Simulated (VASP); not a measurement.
Given:

```xyz
3
Lattice="1.5155 -2.6249 0.0000 1.5155 2.6249 0.0000 0.0000 0.0000 3.2282" Properties=species:S:1:pos:R:3 pbc="T T T"
Ti     0.0000     0.0000     0.0000
B      1.5155     0.8750     1.6141
B      1.5155    -0.8750     1.6141
```

These are PBE GGA, VASP's PBE PAW potentials (set 64) (plane waves; VASP 6.6.1) values and carry that method's errors. Run with 600 eV cut-off, 10×10×10 Γ-centred mesh, first-order Methfessel-Paxton smearing of 0.10 eV, potentials Ti_sv B.

Each row applies one change to this cell, which was relaxed at other settings and keeps the small stress of the first row; at a fixed cut-off the stress holds a Pulay part, so it need not integrate to ΔE exactly. Stress is in GPa, positive when the cell is compressed.

| change | ΔE (meV/atom) | σxx | σyy | σzz | largest shear component, with its sign (GPa) | largest force (eV/Å) |
|---|---|---|---|---|---|---|
| none | 0.0 | 0.22 | 0.22 | -0.11 | 0.00 | 0.000 |
| isotropic strain of -1.0 % | 6.7 | 8.94 | 8.94 | 6.88 | 0.00 | 0.000 |
| uniaxial strain of +1.0 % along z | 1.2 | -0.78 | -0.78 | -4.47 | 0.00 | 0.000 |
| biaxial strain of -2.0 % in the xz plane | 14.8 | 16.54 | 4.18 | 12.10 | 0.00 | 0.053 |
| isotropic strain of -2.0 % | 26.7 | 18.78 | 18.78 | 14.84 | 0.00 | 0.000 |
| atom 3 (B) moved by 0.100 Å along z | 15.7 | 0.86 | 0.86 | 0.15 | 0.00 | 0.948 |
| biaxial strain of +2.0 % in the yz plane with the ions relaxed | 12.7 | -3.12 | -13.32 | -10.15 | 0.00 | 0.000 |
| atom 3 (B) moved by 0.050 Å along y | 8.2 | -0.42 | 1.80 | -0.04 | 0.00 | 1.004 |

Failed runs are left out, and for metals the shear rows, which the mesh's noise covers.

The compound is TiB2 in the AlB2 type structure.
